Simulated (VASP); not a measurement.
OSZICAR of a VASP run on Sr8Ti8HO23:

File OSZICAR:
```
       N       E                     dE             d eps       ncg     rms          rms(c)
DAV:   1    -0.377810501878E+03   -0.37781E+03   -0.13746E+01   640   0.177E+01    0.129E+01
DAV:   2    -0.376544169387E+03    0.12663E+01   -0.36231E+00   704   0.734E+00    0.469E+00
DAV:   3    -0.376702424243E+03   -0.15825E+00   -0.59204E-01   816   0.263E+00    0.296E+00
DAV:   4    -0.376657918487E+03    0.44506E-01   -0.20832E-01   744   0.157E+00    0.172E+00
DAV:   5    -0.376664768025E+03   -0.68495E-02   -0.35495E-02   784   0.519E-01    0.106E+00
DAV:   6    -0.376661520102E+03    0.32479E-02   -0.11269E-02   808   0.427E-01    0.523E-01
DAV:   7    -0.376661483104E+03    0.36998E-04   -0.26294E-03   752   0.144E-01    0.264E-01
DAV:   8    -0.376661269229E+03    0.21387E-03   -0.61686E-04   800   0.965E-02    0.146E-01
DAV:   9    -0.376661245812E+03    0.23418E-04   -0.16190E-04   704   0.425E-02    0.774E-02
DAV:  10    -0.376661230331E+03    0.15481E-04   -0.42478E-05   536   0.273E-02    0.426E-02
DAV:  11    -0.376661228319E+03    0.20120E-05   -0.20359E-05   400   0.166E-02
   1 F= -.37666123E+03 E0= -.37666123E+03  d E =-.817370E-17  mag=     1.0000
```

Question: Which electronic solver shows in the log?

Answer: It is blocked Davidson (ALGO = Normal, or the opening steps of other solvers). The INCAR had ALGO = Normal.

Question: How was spin treated?

Answer: Collinear spin (ISPIN = 2): the summary line carries one mag value, 1.00 μB in the cell.

Question: Can the final energy be trusted as converged?

Answer: The calculation finished and met its thresholds. It stopped with EDIFF = 1E-5, NELM = 50 (HSE06 screened hybrid, plane waves, VASP's PBE PAW potentials (set 64)). This is a single-point run at a fixed geometry, not a relaxation: forces of up to 0.56 eV/Å remain, so the energy is not that of a relaxed defect. The supercell is sampled at Γ alone, which is coarse: total energies, pressure and levels can be off, energies of defects by several tenths of an eV. The run has a spin-polarised start.

The cell is a supercell of cubic SrTiO3 with a neutral defect: hydrogen in place of one oxygen (H_O2). The cell's shape comes from a PBE relaxation. The total moment is imposed (NUPDOWN), so this need not be the lowest spin state.
